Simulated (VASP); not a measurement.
# CdBr2 (rutile type (invented)) (P4_2/mnm) in VASP: settings compared, part 2 of 2

VASP 6.6.1.

### Step 3. Single point, RPBE

This run uses another cell than the first one, of 29.31 Å³/atom, 0.985 times its volume.

Contents of INCAR:

```
SYSTEM = CdBr2
ALGO = Normal ; EDIFF = 1E-6
ENCUT = 520 ; GGA = RP
ISIF = 2 ; ISMEAR = 0
LASPH = .True. ; LCHARG = .False.
LREAL = .False. ; LWAVE = .False.
NBANDS = 35 ; NELM = 80
PREC = Accurate ; SIGMA = 0.01
```

Contents of KPOINTS:

```
k-points
0
Gamma
  4 4 8
  0 0 0
```

Contents of POSCAR:

```
CdBr2
1.0
    6.5920886180      0.0000000000      0.0000000000
    0.0000000000      6.5920886180      0.0000000000
    0.0000000000      0.0000000000      4.0463538618
Cd Br
2 4
Direct
    0.0000000000      0.0000000000      0.0000000000
    0.5000000000      0.5000000000      0.5000000000
    0.3049556482      0.3049556482      0.0000000000
    0.6950443518      0.6950443518      0.0000000000
    0.8049556482      0.1950443518      0.5000000000
    0.1950443518      0.8049556482      0.5000000000
```

Potentials or basis: VASP PAW PBE potentials, release 64 (Cd, Br).

On the command line:

```
cat potpaw_PBE.64/Cd/POTCAR potpaw_PBE.64/Br/POTCAR > POTCAR
mpirun -np 1 vasp_std > vasp.out
```

OUTCAR:

```text
SYSTEM = CdBr2
   EDIFF = 1E-6
   ENCUT = 520
   GGA = RP
   ISIF = 2
   ISMEAR = 0
   LASPH = .True.
   LREAL = .False.
   NELM = 80
   PREC = Accurate

 ion  position               nearest neighbor table
   1  0.000  0.000  0.000-   5 2.72   6 2.72   5 2.72   6 2.72   3 2.84   4 2.84
   2  0.500  0.500  0.500-   3 2.72   4 2.72   3 2.72   4 2.72   5 2.84   6 2.84
   3  0.305  0.305  0.000-   2 2.72   2 2.72   1 2.84
   4  0.695  0.695  0.000-   2 2.72   2 2.72   1 2.84
   5  0.805  0.195  0.500-   1 2.72   1 2.72   2 2.84
   6  0.195  0.805  0.500-   1 2.72   1 2.72   2 2.84

  LATTYP: Found a simple tetragonal cell.
 ALAT       =     6.5920886180
 C/A-ratio  =     0.6138197006

  Lattice vectors:

 A1 = (   6.5920886180,   0.0000000000,   0.0000000000)
 A2 = (   0.0000000000,   6.5920886180,   0.0000000000)
 A3 = (   0.0000000000,   0.0000000000,   4.0463538618)

Analysis of symmetry for initial positions (statically):
=====================================================================
 Subroutine PRICEL returns:
 Original cell was already a primitive cell.

 Routine SETGRP: Setting up the symmetry group for a
 simple tetragonal supercell.

 Subroutine GETGRP returns: Found 16 space group operations
 (whereof  8 operations were pure point group operations)
 out of a pool of 16 trial point group operations.

The static configuration has the point symmetry D_2h.
 The point group associated with its full space group is D_4h.

Analysis of symmetry for dynamics (positions and initial velocities):
=====================================================================
 Subroutine PRICEL returns:
 Original cell was already a primitive cell.

 Routine SETGRP: Setting up the symmetry group for a
 simple tetragonal supercell.

 Subroutine GETGRP returns: Found 16 space group operations
[... 132 lines left out ...]
     AMIX_MAG =   1.60;   BMIX_MAG =  1.00
  volume/ion in A,a.u.               =      29.31       197.77
  Fermi-wavevector in a.u.,A,eV,Ry     =   1.090702  2.061127 16.185900  1.189630
  Thomas-Fermi vector in A             =   2.226932
   LORBIT       =      0    0 simple, 1 ext, 2 COOP (PROOUT), +10 PAW based schemes
   GGA     = RP    functional components
   LHFCALC =     F    Hartree Fock is set to
   AEXX    =    0.0000 exact exchange contribution
   IVDW    =     0    specifies the selected vdW correction
   LEPSILON=     F    determine dielectric tensor
   LRPA    =     F    only Hartree local field effects (RPA)
 non-spin polarized calculation
 Gauss-broadening in eV      SIGMA  =   0.01
  energy-cutoff  :      520.00
  volume of cell :      175.84
 maximum number of plane-waves:      4783
 NGX is ok and might be reduce to    50
   NGX = 25   NGY = 25   NGZ = 15

 number of electron      52.0000001 magnetization

 Free energy of the ion-electron system (eV)
  ---------------------------------------------------
  ext. energy  EPLUGINS =         0.00000000
  ---------------------------------------------------
  free energy    TOTEN  =       -11.12342364 eV

  energy without entropy =      -11.12342364  energy(sigma->0) =      -11.12342364

 E-fermi :   0.0311     XC(G=0):  -8.3485

 val. band max:       -0.0331886977   @ k =   0.0000   0.0000   0.0000
 cond. band min:       1.7427035185   @ k =   0.0000   0.0000   0.0000
 fundamental gap:      1.7758922162
 Fermi energy:         0.0310820814

 k-point     1 :       0.0000    0.0000    0.0000
  band No.  band energies     occupation
      1     -13.9868      2.00000
      2     -13.4443      2.00000
      3     -13.3900      2.00000
      4     -13.3900      2.00000
      5      -7.4761      2.00000
      6      -7.3417      2.00000
[... 901 lines left out ...]
     34       9.2547      0.00000
     35       9.4100      0.00000

 [... further k-points ...]

------------------------ aborting loop because EDIFF is reached ----------------------------------------

  FORCE on cell =-STRESS in cart. coord.  units (eV):
  Direction    XX          YY          ZZ          XY          YZ          ZX
  --------------------------------------------------------------------------------------
  -------------------------------------------------------------------------------------
  Total        5.0334493      5.0334493      5.8933092      0.0000000      0.0000000      0.0000000
  in kB       45.8634102     45.8634102     53.6982182      0.0000000      0.0000000      0.0000000
  external PRESSURE =      48.4750129 kB  Pullay stress =       0.0000000 kB

 VOLUME and BASIS-vectors are now :
 -----------------------------------------------------------------------------
  energy-cutoff  :      520.00
  volume of cell :      175.84
      direct lattice vectors                 reciprocal lattice vectors
     6.592088618  0.000000000  0.000000000     0.151696990  0.000000000  0.000000000
     0.000000000  6.592088618  0.000000000     0.000000000  0.151696990  0.000000000
     0.000000000  0.000000000  4.046353862     0.000000000  0.000000000  0.247136072

 POSITION                                       TOTAL-FORCE (eV/Angst)
 -----------------------------------------------------------------------------------
      0.00000      0.00000      0.00000         0.000000      0.000000      0.000000
      3.29604      3.29604      2.02318         0.000000      0.000000      0.000000
      2.01029      2.01029      0.00000        -0.114705     -0.114705     -0.000000
      4.58179      4.58179      0.00000         0.114705      0.114705      0.000000
      5.30634      1.28575      2.02318        -0.114705      0.114705      0.000000
      1.28575      5.30634      2.02318         0.114705     -0.114705     -0.000000
 -----------------------------------------------------------------------------------
    total drift:                                0.000000     -0.000000      0.000000

  FREE ENERGIE OF THE ION-ELECTRON SYSTEM (eV)
  ---------------------------------------------------
  free  energy   TOTEN  =       -11.1234236418 eV

  energy  without entropy=      -11.1234236418  energy(sigma->0) =      -11.12342364
```

Run time: 76 s. Hardware: 1 thread of Intel Xeon 6975P-C (Granite Rapids), shared host; peak memory 0.34 GiB.

What came out:

```
Free energy            : -11.1234 eV
Pressure               : 4.8 GPa
Largest force          : 0.162 eV/Å
Band gap on the k mesh : 1.78 eV, direct
```

Forces on the atoms (eV/Å):
```
Cd   0.000  0.000  0.000
Cd   0.000  0.000  0.000
Br  -0.115 -0.115  0.000
Br   0.115  0.115  0.000
Br  -0.115  0.115  0.000
Br   0.115 -0.115  0.000
```

Caveat: the PAW data sets were made with another functional, which shifts forces and pressure a little.
